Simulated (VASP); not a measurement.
# CeSiPt3 with PBE + U: from relaxation to properties, part 5 of 10

Aim: relax CeSiPt3 with PBE + U, compute its properties on that cell and hold them against experiment. The start is a computed cell from the Materials Project.

VASP 6.6.1, plane waves and PAW; the level of theory is named at each step.

Still holding for the runs below: The k-mesh is coarse for a metal. DFT+U on an f shell has many metastable occupations, and no search among them was made.

So far. Step 5 (Magnetic order: antiferromagnetic, q = (1/2, 1/2, 0)): The energy lies -1.8 meV an atom from the first pattern, a difference of sampling, since both runs hold the same state. The moments fall under 0.1 μB, and the mesh shows no gap. Step 6 (The orders side by side): All patterns lost their moments. Runs that ended non-magnetic differ by up to 2.0 meV an atom among themselves, which is the error from the unlike meshes of the cells. The session goes on with moments started at or near zero.

### 7. Full relaxation (PBE + U)

This step: PBE, DFT+U (Ce f 7 eV), zero-moment start; plane waves and PAW (Ce, Si, Pt) (VASP 6.6.1).

System of this step: CeSiPt3. It takes space group P4mm (No. 99, tetragonal). Conventional cell: a = 4.077 Å, b = 4.077 Å, c = 5.493 Å, α = 90.00°, β = 90.00°, γ = 90.00°. Nearest to Ce lie 4 Pt at 2.97 Å and 4 Si at 3.29 Å. Nearest to Si lie 6 Pt at 2.30 to 3.19 Å and 4 Ce at 3.29 Å. Nearest to Pt lie 2 Si at 2.39 Å. Nearest to Pt lie 1 Si at 2.30 Å and 4 Pt at 2.82 Å and 4 Ce at 2.97 Å. Farther neighbours are not listed.

The start need not lie at this functional's minimum. ISIF = 3 frees volume, shape and positions, and EDIFFG sets the threshold on forces and stress at which the search stops.

INCAR

```
SYSTEM = CeSiPt3
PREC = Accurate
ENCUT = 400
EDIFF = 1E-06
NELM = 150
ISMEAR = 1
SIGMA = 0.2
LREAL = .FALSE.
ALGO = Normal
GGA = PE
NBANDS = 31
ISPIN = 2
MAGMOM = -0 0 0 0 0
LDAU = .TRUE.
LDAUTYPE = 2
LDAUL = 3 -1 -1
LDAUU = 7 0 0
LDAUJ = 0 0 0
LDAUPRINT = 1
LASPH = .TRUE.
LMAXMIX = 6
AMIX = 0.2
BMIX = 1E-04
AMIX_MAG = 0.8
BMIX_MAG = 1E-04
LORBIT = 11
LWAVE = .FALSE.
LCHARG = .FALSE.
KPAR = 8
IBRION = 2
NSW = 60
ISIF = 3
EDIFFG = -0.01
```

POSCAR

```
CeSiPt3
1.0
    4.0768344100      0.0000000000      0.0000000000
    0.0000000000      4.0768344100      0.0000000000
    0.0000000000      0.0000000000      5.4925742800
Ce Si Pt
1 1 3
Direct
    0.5000000000      0.5000000000      0.7217771000
    0.0000000000      0.0000000000      0.0108211200
    0.5000000000      0.0000000000      0.2377544100
    0.0000000000      0.5000000000      0.2377544100
    0.0000000000      0.0000000000      0.5922929500
```

KPOINTS

```
Automatic mesh
0
Gamma
5 5 4
0 0 0
```

PAW data sets: Ce, Si and Pt (PBE family, release 64).

Command:

```
mpirun -np 8 vasp_std
```

What it wrote:

```text
[banner, memory and clock lines left out]
running    8 mpi-ranks, on    1 nodes
 distrk:  each k-point on    1 cores,    8 groups
 distr:  one band on    1 cores,    1 groups

 POSCAR found type information on POSCAR CeSiPt
 POSCAR found :  3 types and       5 ions
 [... a notice as in an earlier step ...]

 LDA part: xc-table for (Slater+PW92), standard interpolation
 POSCAR, INCAR and KPOINTS ok, starting setup
 FFT: planning ... GRIDC
 FFT: planning ... GRID_SOFT
 FFT: planning ... GRID
 WAVECAR not read
 entering main loop
       N       E                     dE             d eps       ncg     rms          rms(c)
DAV:   1     0.348194258354E+03    0.34819E+03   -0.17105E+04  2240   0.135E+03
DAV:   2     0.144243210409E+02   -0.33377E+03   -0.28988E+03  2645   0.307E+02
DAV:   3    -0.343445333165E+02   -0.48769E+02   -0.46920E+02  3125   0.108E+02
DAV:   4    -0.363428990386E+02   -0.19984E+01   -0.19635E+01  3764   0.235E+01
DAV:   5    -0.364253991394E+02   -0.82500E-01   -0.82299E-01  3366   0.419E+00    0.208E+01
DAV:   6    -0.330368489606E+02    0.33886E+01   -0.91132E+00  2902   0.167E+01    0.126E+01
DAV:   7    -0.325836008022E+02    0.45325E+00   -0.57540E+00  3696   0.144E+01    0.880E+00
DAV:   8    -0.324002587335E+02    0.18334E+00   -0.28863E+00  3944   0.120E+01    0.654E+00
DAV:   9    -0.322915553032E+02    0.10870E+00   -0.41271E-01  3509   0.397E+00    0.360E+00
DAV:  10    -0.323233243366E+02   -0.31769E-01   -0.12392E-01  3897   0.202E+00    0.226E+00
DAV:  11    -0.323018521594E+02    0.21472E-01   -0.12608E-01  3451   0.347E+00    0.641E-01
DAV:  12    -0.323008383629E+02    0.10138E-02   -0.25486E-02  3511   0.103E+00    0.403E-01
DAV:  13    -0.323048451918E+02   -0.40068E-02   -0.42329E-03  3677   0.309E-01    0.659E-01
DAV:  14    -0.323023600040E+02    0.24852E-02   -0.28836E-03  3626   0.305E-01    0.462E-01
DAV:  15    -0.323014378887E+02    0.92212E-03   -0.31443E-03  3712   0.330E-01    0.205E-01
DAV:  16    -0.323021383656E+02   -0.70048E-03   -0.65779E-04  3376   0.212E-01    0.107E-01
DAV:  17    -0.323023859679E+02   -0.24760E-03   -0.18585E-04  4049   0.827E-02    0.786E-02
DAV:  18    -0.323025978739E+02   -0.21191E-03   -0.12043E-04  3298   0.914E-02    0.528E-02
DAV:  19    -0.323026742827E+02   -0.76409E-04   -0.14720E-04  3312   0.108E-01    0.169E-02
DAV:  20    -0.323026771053E+02   -0.28226E-05   -0.33155E-05  4115   0.267E-02    0.850E-03
DAV:  21    -0.323026766237E+02    0.48162E-06   -0.17185E-06  2512   0.915E-03
   1 F= -.32302677E+02 E0= -.32312439E+02  d E =-.323027E+02  mag=    -0.0002
 curvature:   0.00 expect dE= 0.000E+00 dE for cont linesearch  0.000E+00
 trial: gam= 0.00000 g(F)=  0.113E-01 g(S)=  0.140E-01 ort = 0.000E+00 (trialstep = 0.100E+01)
 search vector abs. value=  0.252E-01
 bond charge predicted
       N       E                     dE             d eps       ncg     rms          rms(c)
DAV:   1    -0.325471169840E+02   -0.24444E+00   -0.56492E+00  2858   0.155E+01    0.480E+00
DAV:   2    -0.327704345682E+02   -0.22332E+00   -0.22498E+00  3456   0.119E+01    0.440E+00
DAV:   3    -0.323335243633E+02    0.43691E+00   -0.75118E-01  3517   0.550E+00    0.149E+00
DAV:   4    -0.323132474275E+02    0.20277E-01   -0.26187E-01  3672   0.290E+00    0.116E+00
DAV:   5    -0.323073461933E+02    0.59012E-02   -0.50951E-02  3339   0.169E+00    0.590E-01
DAV:   6    -0.323064810610E+02    0.86513E-03   -0.84642E-03  3330   0.530E-01    0.486E-01
DAV:   7    -0.323082706623E+02   -0.17896E-02   -0.11130E-03  3559   0.189E-01    0.614E-01
DAV:   8    -0.323061432820E+02    0.21274E-02   -0.75780E-03  3336   0.615E-01    0.671E-01
DAV:   9    -0.323033048103E+02    0.28385E-02   -0.11381E-02  3669   0.595E-01    0.249E-01
DAV:  10    -0.323041907795E+02   -0.88597E-03   -0.23937E-03  4208   0.315E-01    0.311E-01
DAV:  11    -0.323036203119E+02    0.57047E-03   -0.78178E-04  3369   0.220E-01    0.191E-01
DAV:  12    -0.323032855415E+02    0.33477E-03   -0.50562E-04  3864   0.132E-01    0.888E-02
DAV:  13    -0.323033086448E+02   -0.23103E-04   -0.15458E-04  3327   0.597E-02    0.937E-02
DAV:  14    -0.323032391692E+02    0.69476E-04   -0.12750E-04  3408   0.872E-02    0.294E-02
DAV:  15    -0.323032367192E+02    0.24500E-05   -0.18462E-05  3538   0.255E-02    0.138E-02
DAV:  16    -0.323032388991E+02   -0.21799E-05   -0.59839E-06  2776   0.163E-02    0.113E-02
DAV:  17    -0.323032381298E+02    0.76934E-06   -0.18913E-06  1931   0.872E-03
   2 F= -.32303238E+02 E0= -.32314166E+02  d E =-.561506E-03  mag=     0.0000
[... from here on, the cycles between the ionic steps are left out ...]
   3 F= -.32309039E+02 E0= -.32319407E+02  d E =-.636208E-02  mag=     0.0001
   4 F= -.32313589E+02 E0= -.32323765E+02  d E =-.455018E-02  mag=     0.0000
   5 F= -.32313768E+02 E0= -.32323882E+02  d E =-.472945E-02  mag=     0.0002
   6 F= -.32314894E+02 E0= -.32325168E+02  d E =-.112620E-02  mag=    -0.0001
   7 F= -.32315404E+02 E0= -.32325971E+02  d E =-.163635E-02  mag=     0.0000
   8 F= -.32315892E+02 E0= -.32326518E+02  d E =-.487088E-03  mag=     0.0000
   9 F= -.32316742E+02 E0= -.32327550E+02  d E =-.133750E-02  mag=    -0.0000
  10 F= -.32316819E+02 E0= -.32327704E+02  d E =-.141403E-02  mag=    -0.0003
  11 F= -.32317048E+02 E0= -.32327963E+02  d E =-.229848E-03  mag=    -0.0001
  12 F= -.32317073E+02 E0= -.32328014E+02  d E =-.254460E-03  mag=     0.0001
  13 F= -.32317079E+02 E0= -.32328013E+02  d E =-.260877E-03  mag=     0.0001
  14 F= -.32317125E+02 E0= -.32327998E+02  d E =-.453203E-04  mag=     0.0016
  15 F= -.32317125E+02 E0= -.32327990E+02  d E =-.456330E-04  mag=    -0.0000
  16 F= -.32317126E+02 E0= -.32327998E+02  d E =-.467591E-04  mag=    -0.0002
  17 F= -.32317127E+02 E0= -.32327993E+02  d E =-.475763E-04  mag=    -0.0007
  18 F= -.32317137E+02 E0= -.32328015E+02  d E =-.981232E-05  mag=    -0.0000
 trial-energy change:   -0.000010  1 .order   -0.000012   -0.000015   -0.000009
 step:   1.0381(harm=  1.0381)  dis= 0.00106  next Energy=   -32.317145 (dE=-0.177E-04)
 bond charge predicted
       N       E                     dE             d eps       ncg     rms          rms(c)
DAV:   1    -0.323171439102E+02   -0.64821E-05   -0.31348E-03  2566   0.291E-01    0.209E-02
DAV:   2    -0.323171455009E+02   -0.15906E-05   -0.71129E-05  2916   0.525E-02    0.153E-02
DAV:   3    -0.323171431948E+02    0.23060E-05   -0.16333E-05  3994   0.267E-02    0.134E-02
DAV:   4    -0.323171411726E+02    0.20223E-05   -0.48734E-06  2804   0.152E-02    0.731E-03
DAV:   5    -0.323171410040E+02    0.16860E-06   -0.75732E-07  1305   0.602E-03
  19 F= -.32317141E+02 E0= -.32328026E+02  d E =-.140227E-04  mag=    -0.0009
 curvature:  -0.64 expect dE=-0.107E-05 dE for cont linesearch -0.339E-09
 trial: gam= 0.05507 g(F)=  0.145E-05 g(S)=  0.233E-06 ort =-0.149E-06 (trialstep = 0.570E+00)
 search vector abs. value=  0.180E-05
 reached required accuracy - stopping structural energy minimisation
```

Wall time 3.1 min (8 MPI ranks of Intel Xeon 6975P-C (Granite Rapids), shared host); peak memory 2.1 GiB; 20 min of CPU time.

OUTCAR, selected parts (step 7):

```text
   k-points           NKPTS =     18   k-points in BZ     NKDIM =     18   number of bands    NBANDS=     31

   NELECT =      46.0000    total number of electrons

atom =   1  type =  1  l = 3

 onsite density matrix

spin component  1

  0.0592 -0.0000 -0.0460 -0.0000 -0.0000 -0.0000  0.0000
 -0.0000  0.0138  0.0000  0.0000  0.0000 -0.0000  0.0000
 -0.0460  0.0000  0.0711  0.0000 -0.0000  0.0000  0.0000
 -0.0000  0.0000  0.0000  0.0145 -0.0000  0.0000  0.0000
 -0.0000  0.0000 -0.0000 -0.0000  0.0711 -0.0000  0.0460
 -0.0000 -0.0000  0.0000  0.0000 -0.0000  0.0213  0.0000
  0.0000  0.0000  0.0000  0.0000  0.0460  0.0000  0.0592

spin component  2

  0.0593 -0.0000 -0.0461 -0.0000 -0.0000 -0.0000  0.0000
 -0.0000  0.0138  0.0000  0.0000  0.0000 -0.0000  0.0000
 -0.0461  0.0000  0.0713  0.0000  0.0000  0.0000  0.0000
 -0.0000  0.0000  0.0000  0.0145 -0.0000  0.0000  0.0000
 -0.0000  0.0000  0.0000 -0.0000  0.0713 -0.0000  0.0461
 -0.0000 -0.0000  0.0000  0.0000 -0.0000  0.0213  0.0000
  0.0000  0.0000  0.0000  0.0000  0.0461  0.0000  0.0593

 occupancies and eigenvectors

  o =  0.0138  v =  0.0000  1.0000  0.0000 -0.0000 -0.0000 -0.0000  0.0000  0.0000  0.0000  0.0000  0.0000  0.0000  0.0000  0.0000      0.0000  0.0000  0.0000  0.0000  0.0000  0.0000  0.0000  0.0000  0.0000  0.0000  0.0000  0.0000  0.0000  0.0000
  o =  0.0138  v =  0.0000  0.0000  0.0000  0.0000  0.0000  0.0000  0.0000  0.0000  1.0000  0.0000 -0.0000 -0.0000  0.0000 -0.0000      0.0000  0.0000  0.0000  0.0000  0.0000  0.0000  0.0000  0.0000  0.0000  0.0000  0.0000  0.0000  0.0000  0.0000
  o =  0.0145  v =  0.0000  0.0000  0.0000  0.0000  0.0000  0.0000  0.0000  0.0000 -0.0000  0.0000 -1.0000 -0.0000  0.0000  0.0000      0.0000  0.0000  0.0000  0.0000  0.0000  0.0000  0.0000  0.0000  0.0000  0.0000  0.0000  0.0000  0.0000  0.0000
  o =  0.0145  v =  0.0000 -0.0000  0.0000 -1.0000 -0.0000  0.0000  0.0000  0.0000  0.0000  0.0000  0.0000  0.0000  0.0000  0.0000      0.0000  0.0000  0.0000  0.0000  0.0000  0.0000  0.0000  0.0000  0.0000  0.0000  0.0000  0.0000  0.0000  0.0000
  o =  0.0188  v =  0.7510 -0.0000  0.6603  0.0000  0.0000 -0.0000  0.0000  0.0000  0.0000  0.0000  0.0000  0.0000  0.0000  0.0000      0.0000  0.0000  0.0000  0.0000  0.0000  0.0000  0.0000  0.0000  0.0000  0.0000  0.0000  0.0000  0.0000  0.0000
  o =  0.0188  v =  0.0000  0.0000  0.0000 -0.0000  0.6603  0.0000 -0.7510  0.0000  0.0000  0.0000  0.0000  0.0000  0.0000  0.0000      0.0000  0.0000  0.0000  0.0000  0.0000  0.0000  0.0000  0.0000  0.0000  0.0000  0.0000  0.0000  0.0000  0.0000
  o =  0.0188  v =  0.0000  0.0000  0.0000  0.0000  0.0000  0.0000  0.0000  0.0000 -0.0000  0.0000 -0.0000  0.6602 -0.0000 -0.7511      0.0000  0.0000  0.0000  0.0000  0.0000  0.0000  0.0000  0.0000  0.0000  0.0000  0.0000  0.0000  0.0000  0.0000
  o =  0.0188  v =  0.0000  0.0000  0.0000  0.0000  0.0000  0.0000  0.0000  0.7511 -0.0000  0.6602  0.0000  0.0000 -0.0000  0.0000      0.0000  0.0000  0.0000  0.0000  0.0000  0.0000  0.0000  0.0000  0.0000  0.0000  0.0000  0.0000  0.0000  0.0000
  o =  0.0213  v =  0.0000  0.0000  0.0000  0.0000  0.0000  0.0000  0.0000  0.0000 -0.0000  0.0000  0.0000  0.0000  1.0000 -0.0000      0.0000  0.0000  0.0000  0.0000  0.0000  0.0000  0.0000  0.0000  0.0000  0.0000  0.0000  0.0000  0.0000  0.0000
  o =  0.0213  v =  0.0000  0.0000  0.0000  0.0000 -0.0000  1.0000  0.0000  0.0000  0.0000  0.0000  0.0000  0.0000  0.0000  0.0000      0.0000  0.0000  0.0000  0.0000  0.0000  0.0000  0.0000  0.0000  0.0000  0.0000  0.0000  0.0000  0.0000  0.0000
  o =  0.1116  v = -0.6603 -0.0000  0.7510  0.0000  0.0000  0.0000  0.0000  0.0000  0.0000  0.0000  0.0000  0.0000  0.0000  0.0000      0.0000  0.0000  0.0000  0.0000  0.0000  0.0000  0.0000  0.0000  0.0000  0.0000  0.0000  0.0000  0.0000  0.0000
  o =  0.1116  v =  0.0000  0.0000  0.0000 -0.0000 -0.7510  0.0000 -0.6603  0.0000  0.0000  0.0000  0.0000  0.0000  0.0000  0.0000      0.0000  0.0000  0.0000  0.0000  0.0000  0.0000  0.0000  0.0000  0.0000  0.0000  0.0000  0.0000  0.0000  0.0000
  o =  0.1118  v =  0.0000  0.0000  0.0000  0.0000  0.0000  0.0000  0.0000 -0.6602 -0.0000  0.7511  0.0000  0.0000  0.0000  0.0000      0.0000  0.0000  0.0000  0.0000  0.0000  0.0000  0.0000  0.0000  0.0000  0.0000  0.0000  0.0000  0.0000  0.0000
  o =  0.1118  v =  0.0000  0.0000  0.0000  0.0000  0.0000  0.0000  0.0000  0.0000 -0.0000  0.0000 -0.0000 -0.7511  0.0000 -0.6602      0.0000  0.0000  0.0000  0.0000  0.0000  0.0000  0.0000  0.0000  0.0000  0.0000  0.0000  0.0000  0.0000  0.0000

 E-fermi :   9.8594

 spin component 1
 k-point     1 :       0.0000    0.0000    0.0000
  band No.  band energies     occupation
    ...
     20       8.1705      1.00000
     21       8.3513      1.00000
     22       9.5902      1.03354
     23       9.8044      0.72312
     24       9.8044      0.72312
     25      10.2333     -0.01190
     26      10.2333     -0.01190
     27      10.4104     -0.00034
     28      10.8066     -0.00000
     29      10.8119     -0.00000
    ...

 k-point     2 :       0.2000    0.0000    0.0000
  band No.  band energies     occupation
    ...
     19       7.7234      1.00000
     20       7.9466      1.00000
     21       8.4475      1.00000
     22       8.7959      1.00000
     23       9.1133      1.00000
     24      10.1107     -0.03531
     25      10.1978     -0.01889
     26      10.3785     -0.00075
     27      10.4816     -0.00005
     28      10.7845     -0.00000
    ...

  Total        0.0033938      0.0033938     -0.0010442      0.0000000      0.0000000      0.0000000
  in kB        0.0594551      0.0594551     -0.0182926      0.0000000      0.0000000      0.0000000
  external PRESSURE =       0.0335392 kB  Pullay stress =       0.0000000 kB

 POSITION                                       TOTAL-FORCE (eV/Angst)
 -----------------------------------------------------------------------------------
      2.03460      2.03460      4.04406         0.000000      0.000000     -0.003888
      0.00000      4.06920      0.03103         0.000000     -0.000000      0.001328
      2.03460     -0.00000      1.31096         0.000000     -0.000000      0.002211
      0.00000      2.03460      1.31096        -0.000000     -0.000000      0.002211
      0.00000     -0.00000      3.24701         0.000000      0.000000     -0.001863
 -----------------------------------------------------------------------------------
    total drift:                               -0.000000     -0.000000      0.001306

  FREE ENERGIE OF THE ION-ELECTRON SYSTEM (eV)
  ---------------------------------------------------
  free  energy   TOTEN  =       -32.3171410040 eV

  energy  without entropy=      -32.3497947989  energy(sigma->0) =      -32.32802560

 reached required accuracy - stopping structural energy minimisation

 magnetization (x)
# of ion       s       p       d       f       tot
--------------------------------------------------
    1        0.000   0.000   0.000  -0.001  -0.001
    2       -0.000   0.000   0.000   0.000   0.000
    3        0.000  -0.000   0.000   0.000   0.000
    4        0.000  -0.000   0.000   0.000   0.000
    5        0.000  -0.000   0.000   0.000   0.000
--------------------------------------------------
tot          0.000  -0.000   0.000  -0.001  -0.001

[... 5 parts as in an earlier step ...]

[... 16 further parts left out ...]
```

This run allows spin, but its moments start at zero, where symmetry between the spins tends to hold them, although Ce can carry a moment. The run keeps the 8 symmetry operations of its start, so it cannot find a distortion of lower symmetry.

Relaxation path:

```tsv
step	energy less that of the first step (eV)	largest force (eV/Å)	pressure (GPa)	volume (Å³)
1	0.0000	0.2685	1.10	91.29
2	-0.0006	0.0884	-2.34	92.95
3	-0.0064	0.1532	-0.67	92.13
4	-0.0109	0.1288	-0.10	91.68
5	-0.0111	0.1257	0.06	91.57
6	-0.0122	0.1020	0.00	91.56
7	-0.0127	0.1808	-0.10	91.55
8	-0.0132	0.1643	-0.06	91.51
9	-0.0141	0.1144	0.07	91.41
10	-0.0141	0.0937	0.13	91.36
11	-0.0144	0.0496	-0.02	91.45
12	-0.0144	0.0231	-0.13	91.52
13	-0.0144	0.0246	-0.10	91.50
14	-0.0144	0.0185	-0.02	91.45
15	-0.0144	0.0192	0.05	91.43
16	-0.0144	0.0192	0.03	91.44
17	-0.0144	0.0194	0.02	91.44
18	-0.0145	0.0101	0.01	91.45
19	-0.0145	0.0039	0.00	91.46
```

```tsv
conventional cell, symmetrised	before	after	change
a (Å)	4.077	4.069	-0.2 %
b (Å)	4.077	4.069	-0.2 %
c (Å)	5.493	5.523	+0.6 %
volume (Å³/atom)	18.26	18.29	+0.2 %
```

The atoms that moved most (Å, as changes of fractional coordinates times the final cell):

```tsv
atom	dx	dy	dz	length
Ce1	0.000	0.000	0.058	0.058
Si2	0.000	0.000	-0.029	0.029
Pt5	0.000	0.000	-0.024	0.024
```

The relaxed structure:

```xyz
5
Lattice="4.0692 0.0000 0.0000 0.0000 4.0692 0.0000 0.0000 0.0000 5.5232" Properties=species:S:1:pos:R:3 pbc="T T T"
Ce    2.0346    2.0346    4.0441
Si    0.0000    0.0000    0.0310
Pt    2.0346    0.0000    1.3110
Pt    0.0000    2.0346    1.3110
Pt    0.0000    0.0000    3.2470
```

This step gave:

* electrons: 46
* bands: 31
* irreducible k-points: 18
* free energy (TOTEN): -32.32 eV
* energy at zero smearing: -32.33 eV
* Fermi energy: 9.859 eV
* pressure: 0.003354 GPa
* moment of the cell, from the last line of the log: 0 μB
* SCF cycles over all ionic steps: 176

It ends with a largest force of 0.004 eV/Å and a pressure of 0.00 GPa.

(Continued in part 6 of 10.)

[Lines on the potential files, build, host, timing and source positions are cut from VASP's logs without a mark.]

[Logs are printed without paths, hosts, clocks, repeated set-up lines and the standing remarks that a program may print on its own settings, such as how far it seeks lower states.]

[Hosts, paths, dates, database ids (printed as entryN), source tags and the programs' standing remarks are cut or masked in the printed files.]

[A measured line is paired with the nearest computed mode of its activity, which favours agreement.]

[In band tables of VASP the shares of atoms and orbitals are scaled to a sum of 1 inside the atoms' spheres.]
